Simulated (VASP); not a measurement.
# Vibrations of GaSb at several levels of theory

Aim: the vibrations of GaSb at the zone centre, at several levels of theory. The starting structure is a cell with measured lattice constants from the literature and the atomic positions of a computed structure of the Materials Project.

Main program and level: VASP 6.6.1; Kohn-Sham DFT with plane waves and PAW; LDA, PBEsol, PBE, PBEsol + D3(BJ), r2SCAN, r2SCAN + rVV10 and HSE06.

### 1. The starting structure

The structure is cubic, space group F-43m (No. 216). The conventional cell has a = 6.096 Å, b = 6.096 Å, c = 6.096 Å, α = 90.00°, β = 90.00°, γ = 90.00°. Nearest to Sb lie 4 Ga at 2.64 Å. Ga has 4 Sb at 2.64 Å nearest. Farther neighbours are not listed.

Coordinates:

```cif
data_structure
_symmetry_space_group_name_H-M 'P 1'
_symmetry_Int_Tables_number 1
_cell_length_a 4.3102
_cell_length_b 4.3102
_cell_length_c 4.3102
_cell_angle_alpha 60.000
_cell_angle_beta 60.000
_cell_angle_gamma 60.000
_cell_volume 56.62
loop_
_atom_site_label
_atom_site_type_symbol
_atom_site_fract_x
_atom_site_fract_y
_atom_site_fract_z
_atom_site_occupancy
Sb1 Sb 0.25000 0.25000 0.25000 1
Ga2 Ga 0.00000 0.00000 0.00000 1
```

### 2. Modes with LDA

LDA, the lowest rung, knows the local density alone. The cell comes from a relaxation at this level, not shown (55.45 Å³).

The input, INCAR:

```
SYSTEM = GaSb
PREC = Accurate
ENCUT = 450
EDIFF = 1E-08
NELM = 100
ISMEAR = 0
SIGMA = 0.03
LREAL = .FALSE.
ALGO = Normal
GGA = CA
NBANDS = 15
LORBIT = 11
LWAVE = .FALSE.
LCHARG = .FALSE.
KPAR = 4
IBRION = 8
LEPSILON = .TRUE.
LPEAD = .TRUE.
ISIF = 2
```

The input, POSCAR:

```
GaSb
1.0
    0.0000000000      3.0266897503      3.0266897503
    3.0266897503      0.0000000000      3.0266897503
    3.0266897503      3.0266897503      0.0000000000
Sb Ga
1 1
Direct
    0.2500000000      0.2500000000      0.2500000000
    0.0000000000      0.0000000000      0.0000000000
```

The input, KPOINTS:

```
Automatic mesh
0
Gamma
10 10 10
0 0 0
```

The projector-augmented-wave data sets are Sb and Ga_d (LDA family, release 64).

Run with:

```console
mpirun -np 4 vasp_std
```

What it wrote:

```text
[banner, memory and clock lines left out]
running    4 mpi-ranks, on    1 nodes
 distrk:  each k-point on    1 cores,    4 groups
 distr:  one band on    1 cores,    1 groups

 POSCAR found type information on POSCAR SbGa
 POSCAR found :  2 types and       2 ions
 LDA part: xc-table for (Slater(with rela. corr.)+CA(PZ))
 , standard interpolation
 POSCAR, INCAR and KPOINTS ok, starting setup
 FFT: planning ... GRIDC
 FFT: planning ... GRID_SOFT
 FFT: planning ... GRID
 WAVECAR not read
 entering main loop
       N       E                     dE             d eps       ncg     rms          rms(c)
DAV:   1     0.775364864150E+02    0.77536E+02   -0.81430E+03  1434   0.136E+03
DAV:   2    -0.271868617936E+01   -0.80255E+02   -0.77629E+02  1627   0.285E+02
DAV:   3    -0.868984812511E+01   -0.59712E+01   -0.59562E+01  1697   0.659E+01
DAV:   4    -0.879785101781E+01   -0.10800E+00   -0.10799E+00  1785   0.100E+01
DAV:   5    -0.880042560192E+01   -0.25746E-02   -0.25745E-02  1800   0.135E+00    0.343E+00
DAV:   6    -0.870901324055E+01    0.91412E-01   -0.76209E-02  2058   0.449E+00    0.199E+00
DAV:   7    -0.867213150481E+01    0.36882E-01   -0.53650E-02  1599   0.186E+00    0.295E-01
DAV:   8    -0.867187704002E+01    0.25446E-03   -0.48449E-03  1792   0.857E-01    0.101E-01
DAV:   9    -0.867195442165E+01   -0.77382E-04   -0.34518E-04  1654   0.166E-01    0.394E-02
DAV:  10    -0.867194733938E+01    0.70823E-05   -0.17901E-05  1842   0.379E-02    0.135E-02
DAV:  11    -0.867194961381E+01   -0.22744E-05   -0.43283E-06  1608   0.196E-02    0.521E-03
DAV:  12    -0.867194958304E+01    0.30765E-07   -0.22623E-07  1809   0.357E-03    0.115E-03
DAV:  13    -0.867194959302E+01   -0.99812E-08   -0.19719E-08  1647   0.124E-03
   1 F= -.86719496E+01 E0= -.86719481E+01  d E =-.295927E-05
 Linear response reoptimize wavefunctions to high precision
DAV:   1    -0.867194959311E+01   -0.84583E-10   -0.76386E-10  1470   0.372E-04
 Linear response to external field (no local field effect), progress :
  Direction:   1
       N       E                     dE             d eps       ncg     rms          rms(c)
 change of polarisation eV/A/(eV/A) component  1 :     0.000     0.000     0.000
 dielectric tensor                  component  1 :     1.000     0.000     0.000
 Linear response to external field (no local field effect), progress :
  Direction:   2
       N       E                     dE             d eps       ncg     rms          rms(c)
 change of polarisation eV/A/(eV/A) component  2 :     0.000     0.000     0.000
 dielectric tensor                  component  2 :     0.000     1.000     0.000
 Linear response to external field (no local field effect), progress :
  Direction:   3
       N       E                     dE             d eps       ncg     rms          rms(c)
 change of polarisation eV/A/(eV/A) component  3 :     0.000     0.000     0.000
 dielectric tensor                  component  3 :     0.000     0.000     1.000
 Linear response to external field, progress :
  Direction:   1
       N       E                     dE             d eps       ncg     rms          rms(c)
 change of polarisation eV/A/(eV/A) component  1 :     0.000     0.000     0.000
 dielectric tensor                  component  1 :     1.000     0.000     0.000
 Linear response to external field, progress :
  Direction:   2
       N       E                     dE             d eps       ncg     rms          rms(c)
 change of polarisation eV/A/(eV/A) component  2 :     0.000     0.000     0.000
 dielectric tensor                  component  2 :     0.000     1.000     0.000
 Linear response to external field, progress :
  Direction:   3
       N       E                     dE             d eps       ncg     rms          rms(c)
 change of polarisation eV/A/(eV/A) component  3 :     0.000     0.000     0.000
 dielectric tensor                  component  3 :     0.000     0.000     1.000
 Linear response DOF=           2
 Linear response progress:
  Degree of freedom:   1/  2
       N       E                     dE             d eps       ncg     rms          rms(c)
RMM:   1    -0.293597953899E-01   -0.29360E-01    0.95353E-04 10141   0.141E+00
RMM:   2    -0.265217642076E-01    0.28380E-02   -0.36690E-03  9396   0.395E-01    0.683E-02
RMM:   3    -0.264539016752E-01    0.67863E-04   -0.18004E-04 10341   0.105E-01    0.365E-02
RMM:   4    -0.264719694713E-01   -0.18068E-04   -0.12378E-05 10403   0.449E-02    0.458E-03
RMM:   5    -0.264800831277E-01   -0.81137E-05   -0.98304E-07 10835   0.157E-02    0.293E-03
RMM:   6    -0.264736804052E-01    0.64027E-05   -0.20446E-06 10409   0.493E-03    0.708E-04
RMM:   7    -0.264727393552E-01    0.94105E-06   -0.21667E-07 10657   0.147E-03    0.321E-04
RMM:   8    -0.264722515860E-01    0.48777E-06   -0.18940E-08 10279   0.525E-04    0.837E-05
RMM:   9    -0.264722455130E-01    0.60730E-08    0.27844E-09 10729   0.193E-04    0.284E-05
 first order change of Fermi-energy   0.20389E-03
 force on displaced ion       1 direction 1 :  -8.417  -0.000  -0.000
 Born effective charge ion    1 direction 1 :   5.804   0.000   0.000
 Linear response progress:
  Degree of freedom:   2/  2
       N       E                     dE             d eps       ncg     rms          rms(c)
RMM:   1    -0.168313892026E+00   -0.16831E+00    0.94772E-02  6374   0.849E+00
RMM:   2    -0.166868949178E+00    0.14449E-02   -0.28065E-02  9543   0.134E+00    0.399E-02
RMM:   3    -0.166910499813E+00   -0.41551E-04   -0.34116E-03  9803   0.426E-01    0.266E-02
RMM:   4    -0.166870940311E+00    0.39560E-04   -0.18277E-03 10806   0.204E-01    0.140E-02
RMM:   5    -0.166864805586E+00    0.61347E-05   -0.13379E-04 10521   0.514E-02    0.473E-03
RMM:   6    -0.166858950643E+00    0.58549E-05    0.23792E-05 10615   0.216E-02    0.578E-04
RMM:   7    -0.166856623423E+00    0.23272E-05   -0.16658E-05 10454   0.949E-03    0.605E-04
RMM:   8    -0.166857312910E+00   -0.68949E-06    0.40151E-06 10437   0.426E-03    0.203E-04
RMM:   9    -0.166858476396E+00   -0.11635E-05    0.47968E-06 10438   0.205E-03    0.854E-05
RMM:  10    -0.166859509778E+00   -0.10334E-05   -0.12937E-07 10614   0.100E-03    0.403E-05
RMM:  11    -0.166859631103E+00   -0.12133E-06    0.47538E-07 10700   0.493E-04    0.186E-05
RMM:  12    -0.166859803624E+00   -0.17252E-06    0.14666E-07 10480   0.262E-04    0.378E-06
RMM:  13    -0.166859784703E+00    0.18920E-07    0.26956E-07 10743   0.140E-04    0.236E-06
RMM:  14    -0.166859860132E+00   -0.75429E-07    0.30132E-08 10729   0.801E-05    0.193E-06
RMM:  15    -0.166859836303E+00    0.23830E-07    0.60039E-09 10323   0.502E-05    0.375E-07
RMM:  16    -0.166859837245E+00   -0.94210E-09    0.40244E-08 10260   0.354E-05    0.139E-07
 first order change of Fermi-energy   0.38516E-04
 force on displaced ion       2 direction 1 :  -8.370  -0.000  -0.000
 Born effective charge ion    2 direction 1 :   4.619   0.000   0.000
 Born effective charges drift removed
 Linear response finished
```

The job ended after 62 s (4 MPI ranks of AMD EPYC 9R45, shared host; peak memory 1.9 GiB).

The logs omit lines about the potential files and the build; timing stands in the text.

OUTCAR, selected parts (step 2):

```text
ion  position               nearest neighbor table
   1  0.250  0.250  0.250-   2 2.62   2 2.62   2 2.62   2 2.62
   2  0.000  0.000  0.000-   1 2.62   1 2.62   1 2.62   1 2.62

  LATTYP: Found a face centered cubic cell.
 ALAT       =     6.0533795006

 Subroutine GETGRP returns: Found 24 space group operations
 (whereof 24 operations were pure point group operations)

The static configuration has the point symmetry T_d .

 Found     47 irreducible k-points:

   k-points           NKPTS =     47   k-points in BZ     NKDIM =     47   number of bands    NBANDS=     15

   dimension x,y,z NGX =    30 NGY =   30 NGZ =   30
   dimension x,y,z NGXF=    60 NGYF=   60 NGZF=   60

   ENCUT  =  450.0 eV  33.07 Ry    5.75 a.u.   7.40  7.40  7.40*2*pi/ulx,y,z

   NELECT =      18.0000    total number of electrons

 k-points in reciprocal lattice and weights: Automatic mesh
   0.00000000  0.00000000  0.00000000       0.001
   0.10000000  0.00000000  0.00000000       0.008
   0.20000000  0.00000000  0.00000000       0.008
   0.30000000  0.00000000  0.00000000       0.008
   0.40000000  0.00000000  0.00000000       0.008
   0.50000000  0.00000000  0.00000000       0.004
   0.10000000  0.10000000  0.00000000       0.006
   0.20000000  0.10000000  0.00000000       0.024
   0.30000000  0.10000000  0.00000000       0.024
[...]
-0.30000000  0.40000000  0.20000000       0.024
  -0.30000000  0.50000000  0.20000000       0.012

 average (electrostatic) potential at core
       1 -88.3604       2 -66.6018

  Total        0.0001798      0.0001798      0.0001798     -0.0000000      0.0000000     -0.0000000
  in kB        0.0051934      0.0051934      0.0051934     -0.0000000      0.0000000     -0.0000000
  external PRESSURE =       0.0051934 kB  Pullay stress =       0.0000000 kB

  energy-cutoff  :      450.00
  volume of cell :       55.45
      direct lattice vectors                 reciprocal lattice vectors
     0.000000000  3.026689750  3.026689750    -0.165196978  0.165196978  0.165196978
     3.026689750  0.000000000  3.026689750     0.165196978 -0.165196978  0.165196978
     3.026689750  3.026689750  0.000000000     0.165196978  0.165196978 -0.165196978

 POSITION                                       TOTAL-FORCE (eV/Angst)
 -----------------------------------------------------------------------------------
      1.51334      1.51334      1.51334        -0.000000      0.000000     -0.000000
      0.00000      0.00000      0.00000         0.000000     -0.000000      0.000000
 -----------------------------------------------------------------------------------
    total drift:                               -0.000000     -0.000000      0.000000

 MACROSCOPIC STATIC DIELECTRIC TENSOR (including local field effects in DFT)
 ------------------------------------------------------
           1.000000     0.000000     0.000000
           0.000000     1.000000     0.000000
           0.000000     0.000000     1.000000
 ------------------------------------------------------

 PIEZOELECTRIC TENSOR (including local field effects)  for field in x, y, z        (C/m^2)
          XX          YY          ZZ          XY          YZ          ZX
  --------------------------------------------------------------------------------
  x     0.00000     0.00000     0.00000     0.00000     0.00000     0.00000
  y     0.00000     0.00000     0.00000     0.00000     0.00000     0.00000
  z     0.00000     0.00000     0.00000     0.00000     0.00000     0.00000

 BORN EFFECTIVE CHARGES (including local field effects) (in |e|, cummulative output)
 ---------------------------------------------------------------------------------
 ion    1
    1     0.59286     0.00000     0.00000
    2     0.00000     0.59286     0.00000
    3     0.00000     0.00000     0.59286
 ion    2
    1    -0.59286     0.00000     0.00000
    2     0.00000    -0.59286     0.00000
    3     0.00000     0.00000    -0.59286

 Eigenvectors and eigenvalues of the dynamical matrix
 ----------------------------------------------------

   1 f  =    6.799514 THz    42.722605 2PiTHz  226.807367 cm-1    28.120517 meV
             X         Y         Z           dx          dy          dz
      1.513345  1.513345  1.513345     0.000000    0.604516    0.000000
      0.000000  0.000000  0.000000     0.000000   -0.796593    0.000000

   2 f  =    6.799514 THz    42.722605 2PiTHz  226.807367 cm-1    28.120517 meV
             X         Y         Z           dx          dy          dz
      1.513345  1.513345  1.513345    -0.604516    0.000000    0.000000
      0.000000  0.000000  0.000000     0.796593    0.000000    0.000000

   3 f  =    6.799514 THz    42.722605 2PiTHz  226.807367 cm-1    28.120517 meV
             X         Y         Z           dx          dy          dz
      1.513345  1.513345  1.513345     0.000000    0.000000   -0.604516
      0.000000  0.000000  0.000000     0.000000    0.000000    0.796593

   4 f/i=    0.009177 THz     0.057661 2PiTHz    0.306115 cm-1     0.037953 meV
             X         Y         Z           dx          dy          dz
      1.513345  1.513345  1.513345     0.796593    0.000000    0.000000
      0.000000  0.000000  0.000000     0.604516    0.000000    0.000000

   5 f/i=    0.009177 THz     0.057661 2PiTHz    0.306115 cm-1     0.037953 meV
             X         Y         Z           dx          dy          dz
      1.513345  1.513345  1.513345     0.000000   -0.796593    0.000000
      0.000000  0.000000  0.000000     0.000000   -0.604516    0.000000

   6 f/i=    0.009177 THz     0.057661 2PiTHz    0.306115 cm-1     0.037953 meV
             X         Y         Z           dx          dy          dz
      1.513345  1.513345  1.513345     0.000000    0.000000    0.796593
      0.000000  0.000000  0.000000     0.000000    0.000000    0.604516

 MACROSCOPIC STATIC DIELECTRIC TENSOR IONIC CONTRIBUTION
 ------------------------------------------------------
           0.136653    -0.000000    -0.000000
          -0.000000     0.136653    -0.000000
          -0.000000    -0.000000     0.136653
 ------------------------------------------------------

 ELASTIC MODULI CONTR FROM IONIC RELAXATION (kBar)
 Direction    XX          YY          ZZ          XY          YZ          ZX
 --------------------------------------------------------------------------------
 XX          -0.0000     -0.0000     -0.0000     -0.0000      0.0000     -0.0000
 YY          -0.0000     -0.0000     -0.0000     -0.0000     -0.0000      0.0000
 ZZ          -0.0000     -0.0000     -0.0000     -0.0000     -0.0000     -0.0000
 XY          -0.0000     -0.0000     -0.0000   -173.1535      0.0000      0.0000
 YZ           0.0000     -0.0000     -0.0000      0.0000   -173.1535      0.0000
 ZX          -0.0000      0.0000     -0.0000      0.0000      0.0000   -173.1535
 --------------------------------------------------------------------------------

 PIEZOELECTRIC TENSOR IONIC CONTR  for field in x, y, z        (C/m^2)
          XX          YY          ZZ          XY          YZ          ZX
  --------------------------------------------------------------------------------
  x     0.00000    -0.00000    -0.00000     0.00000    -0.14474     0.00000
  y    -0.00000     0.00000    -0.00000     0.00000     0.00000    -0.14474
  z    -0.00000    -0.00000    -0.00000    -0.14474     0.00000     0.00000
```

The dielectric tensor of 1.00 in OUTCAR stands for a response that wasn't computed and is no result; nor are the Born charges and the ionic part that rest on it.

Energies printed during the response cycles are not total energies of the cell.

LDA: the zone-centre mode is T2 226.8 cm⁻¹.

### 3. Modes with LDA at the measured cell

A relaxation of the atoms in the fixed cell, not shown, had nothing to move.

INCAR is that of step 2.

The input, POSCAR:

```
GaSb
1.0
    0.0000000000      3.0478000000      3.0478000000
    3.0478000000      0.0000000000      3.0478000000
    3.0478000000      3.0478000000      0.0000000000
Sb Ga
1 1
Direct
    0.2500000000      0.2500000000      0.2500000000
    0.0000000000      0.0000000000      0.0000000000
```

KPOINTS is that of step 2.

Run with:

```console
mpirun -np 4 vasp_std
```

What it wrote:

```text
[... set-up lines as in an earlier step ...]
 entering main loop
       N       E                     dE             d eps       ncg     rms          rms(c)
DAV:   1     0.767704018576E+02    0.76770E+02   -0.81498E+03  1457   0.137E+03
DAV:   2    -0.282828407439E+01   -0.79599E+02   -0.77231E+02  1634   0.285E+02
DAV:   3    -0.868135712515E+01   -0.58531E+01   -0.58286E+01  1711   0.651E+01
DAV:   4    -0.878859295084E+01   -0.10724E+00   -0.10722E+00  1726   0.100E+01
[...]
DAV:  12    -0.866844302873E+01    0.26690E-07   -0.22539E-07  1739   0.348E-03    0.978E-04
DAV:  13    -0.866844303909E+01   -0.10357E-07   -0.20821E-08  1703   0.144E-03    0.680E-04
DAV:  14    -0.866844303898E+01    0.11687E-09   -0.70189E-10  1083   0.315E-04
   1 F= -.86684430E+01 E0= -.86684197E+01  d E =-.467249E-04
 Linear response reoptimize wavefunctions to high precision
DAV:   1    -0.866844303891E+01    0.64574E-10   -0.40840E-10  1286   0.200E-04
 Linear response to external field (no local field effect), progress :
  Direction:   1
[...]
RMM:  15    -0.265177940570E-01    0.82878E-08   -0.25089E-09  3956   0.170E-05    0.250E-07
 first order change of Fermi-energy   0.25525E-03
 force on displaced ion       1 direction 1 :  -7.448   0.000   0.000
 Born effective charge ion    1 direction 1 :   5.805   0.000   0.000
 Linear response progress:
  Degree of freedom:   2/  2
       N       E                     dE             d eps       ncg     rms          rms(c)
RMM:   1    -0.168248209375E+00   -0.16825E+00    0.90043E-02  6370   0.842E+00
RMM:   2    -0.166867561247E+00    0.13806E-02   -0.28011E-02  9523   0.134E+00    0.410E-02
RMM:   3    -0.166914218780E+00   -0.46658E-04   -0.33775E-03  9764   0.426E-01    0.271E-02
RMM:   4    -0.166875144203E+00    0.39075E-04   -0.17695E-03 10813   0.204E-01    0.134E-02
[...]
RMM:  16    -0.166870618457E+00   -0.12326E-07    0.66099E-08 10915   0.748E-05    0.189E-07
RMM:  17    -0.166870635950E+00   -0.17493E-07    0.61926E-09  9339   0.663E-05    0.327E-07
RMM:  18    -0.166870644995E+00   -0.90452E-08   -0.12311E-08  9059   0.625E-05    0.183E-07
 first order change of Fermi-energy   0.44322E-05
 force on displaced ion       2 direction 1 :  -7.420  -0.000  -0.000
 Born effective charge ion    2 direction 1 :   4.617   0.000   0.000
 Born effective charges drift removed
 Linear response finished
```

The job ended after 74 s (4 MPI ranks; peak memory 1.9 GiB; 4.8 min of CPU time).

Parts of OUTCAR (step 3):

```text
  Total       -0.3786831     -0.3786831     -0.3786831      0.0000000      0.0000000      0.0000000
  in kB      -10.7151225    -10.7151225    -10.7151225      0.0000000      0.0000000      0.0000000
  external PRESSURE =     -10.7151225 kB  Pullay stress =       0.0000000 kB

 POSITION                                       TOTAL-FORCE (eV/Angst)
 -----------------------------------------------------------------------------------
      1.52390      1.52390      1.52390        -0.000000     -0.000000     -0.000000
      0.00000      0.00000      0.00000         0.000000      0.000000      0.000000
 -----------------------------------------------------------------------------------
    total drift:                               -0.000000     -0.000000      0.000000

 MACROSCOPIC STATIC DIELECTRIC TENSOR IONIC CONTRIBUTION
 ------------------------------------------------------
           0.151880     0.000000     0.000000
           0.000000     0.151880     0.000000
           0.000000     0.000000     0.151880
 ------------------------------------------------------

[... 2 parts as in an earlier step ...]

[... 1 further part left out ...]
```

The dielectric tensor of 1.00 in OUTCAR stands for a response that wasn't computed and is no result; nor are the Born charges and the ionic part that rest on it.

With LDA at the measured cell the mode is T2 213.5 cm⁻¹, -13.3 cm⁻¹ from LDA.

[end of part 1 of 3]

[Lines on the potential files, build, host, timing and source positions are cut from VASP's logs without a mark.]

[Logs are printed without paths, hosts, clocks, repeated set-up lines and the standing remarks that a program may print on its own settings, such as how far it seeks lower states.]

[Hosts, paths, dates, database ids (printed as entryN), source tags and the programs' standing remarks are cut or masked in the printed files.]
